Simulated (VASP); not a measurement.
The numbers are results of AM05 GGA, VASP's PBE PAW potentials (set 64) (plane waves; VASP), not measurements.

VASP ran on this input.

File KPOINTS:
```
Automatic mesh
0
G
  8 8 8
0 0 0
```

File POSCAR:
```
Be2C
1
    0.0000000000     2.1543041148     2.1543041148
    2.1543041148     0.0000000000     2.1543041148
    2.1543041148     2.1543041148    -0.0000000000
Be C
2 1
Direct
  0.2500000000   0.2500000000   0.2500000000
  0.7500000000   0.7500000000   0.7500000000
  0.0000000000   1.0000000000   1.0000000000
```

### INCAR
```
ALGO = Normal
EDIFF = 1E-6
EDIFFG = -0.02
ENCUT = 520
GGA = AM
IBRION = 2
ISIF = 3
ISMEAR = 0
LASPH = .TRUE.
LCHARG = .FALSE.
LREAL = .FALSE.
LWAVE = .FALSE.
NELM = 100
NSW = 60
PREC = Accurate
SIGMA = 0.05
SYSTEM = Be2C
```

POTCAR, in this order: Be C (PBE.64 set). Program: vasp_std.

The resulting files:

OUTCAR:
```
 ion  position               nearest neighbor table
   1  0.250  0.250  0.250-   3 1.87   3 1.87   3 1.87   3 1.87   2 2.15   2 2.15   2 2.15   2 2.15
                             2 2.15   2 2.15
   2  0.750  0.750  0.750-   3 1.87   3 1.87   3 1.87   3 1.87   1 2.15   1 2.15   1 2.15   1 2.15
                             1 2.15   1 2.15
   3  0.000  0.000  0.000-   2 1.87   2 1.87   2 1.87   1 1.87   1 1.87   1 1.87   2 1.87   1 1.87
  LATTYP: Found a face centered cubic cell.
 ALAT       =     4.3086082296
 Subroutine PRICEL returns:
 Original cell was already a primitive cell.
 Subroutine GETGRP returns: Found 48 space group operations
The static configuration has the point symmetry O_h .
The dynamic configuration has the point symmetry O_h .
 Subroutine INISYM returns: Found 48 space group operations
 Subroutine IBZKPT returns following result:
 Found     29 irreducible k-points:

 Following reciprocal coordinates:
            Coordinates               Weight
  0.000000  0.000000  0.000000      1.000000
  0.125000  0.000000  0.000000      8.000000
  0.250000  0.000000  0.000000      8.000000
  0.375000  0.000000  0.000000      8.000000
  0.500000  0.000000  0.000000      4.000000
  0.125000  0.125000  0.000000      6.000000
...
```

**OSZICAR**
```
       N       E                     dE             d eps       ncg     rms          rms(c)
DAV:   1     0.338695276145E+01    0.33870E+01   -0.41137E+03   464   0.917E+02
DAV:   2    -0.186452885858E+02   -0.22032E+02   -0.20462E+02   720   0.126E+02
DAV:   3    -0.190327603545E+02   -0.38747E+00   -0.37782E+00   616   0.175E+01
DAV:   4    -0.190338571864E+02   -0.10968E-02   -0.10968E-02   696   0.971E-01
DAV:   5    -0.190338579188E+02   -0.73245E-06   -0.73244E-06   600   0.204E-02    0.522E+00
DAV:   6    -0.180935117947E+02    0.94035E+00   -0.37627E+00   496   0.108E+01    0.221E+00
DAV:   7    -0.180475636141E+02    0.45948E-01   -0.15491E-01   624   0.300E+00    0.127E+00
DAV:   8    -0.180402023162E+02    0.73613E-02   -0.83686E-03   472   0.131E+00    0.157E-01
DAV:   9    -0.180402314156E+02   -0.29099E-04   -0.62542E-05   792   0.802E-02    0.127E-01
DAV:  10    -0.180403035182E+02   -0.72103E-04   -0.23872E-04   520   0.108E-01    0.178E-02
DAV:  11    -0.180402963347E+02    0.71835E-05   -0.30311E-05   560   0.335E-02    0.703E-03
DAV:  12    -0.180402959806E+02    0.35411E-06   -0.38900E-06   528   0.143E-02
   1 F= -.18040296E+02 E0= -.18040296E+02  d E =-.180403E+02
       N       E                     dE             d eps       ncg     rms          rms(c)
DAV:   1    -0.180408084507E+02   -0.51212E-03   -0.80157E-03   544   0.843E-01    0.968E-02
DAV:   2    -0.180405456231E+02    0.26283E-03   -0.10397E-03   472   0.208E-01    0.265E-02
DAV:   3    -0.180405360142E+02    0.96089E-05   -0.71016E-05   624   0.658E-02    0.762E-03
DAV:   4    -0.180405342976E+02    0.17166E-05   -0.20984E-06   352   0.116E-02    0.221E-03
DAV:   5    -0.180405340512E+02    0.24638E-06   -0.32849E-07   240   0.439E-03
   2 F= -.18040534E+02 E0= -.18040534E+02  d E =-.238071E-03
```

OUTCAR:
```
------------------------ aborting loop because EDIFF is reached ----------------------------------------
  FORCE on cell =-STRESS in cart. coord.  units (eV):
  Direction    XX          YY          ZZ          XY          YZ          ZX
  --------------------------------------------------------------------------------------
  Total       -0.0279146     -0.0279146     -0.0279146      0.0000000      0.0000000      0.0000000
  in kB       -2.2241905     -2.2241905     -2.2241905      0.0000000      0.0000000      0.0000000
  external PRESSURE =      -2.2241905 kB  Pullay stress =       0.0000000 kB
  volume of cell :       20.11
      direct lattice vectors                 reciprocal lattice vectors
    -0.000000000  2.158306540  2.158306540    -0.231663107  0.231663107  0.231663107
     2.158306540 -0.000000000  2.158306540     0.231663107 -0.231663107  0.231663107
     2.158306540  2.158306540  0.000000000     0.231663107  0.231663107 -0.231663107
  FREE ENERGIE OF THE ION-ELECTRON SYSTEM (eV)
  ---------------------------------------------------
  free  energy   TOTEN  =       -18.0405340512 eV

  energy  without entropy=      -18.0405340512  energy(sigma->0) =      -18.04053405

 reached required accuracy - stopping structural energy minimisation
```
(Selected blocks of OUTCAR.)

### CONTCAR
```
Be2C
   1.00000000000000
    -0.0000000000000000    2.1583065401983501    2.1583065401983501
     2.1583065401983501   -0.0000000000000000    2.1583065401983501
     2.1583065401983501    2.1583065401983501    0.0000000000000000
  Be              C
     2     1
Direct
     0.2500000000000000    0.2500000000000000    0.2500000000000000
     0.7500000000000000    0.7500000000000000    0.7500000000000000
     1.0000000000000000    1.0000000000000000    1.0000000000000000
```

The compound is Be2C in the antifluorite structure. This run relaxes it. Symmetry was kept, so distortions that lower it aren't found. The start is the result of an earlier pass.
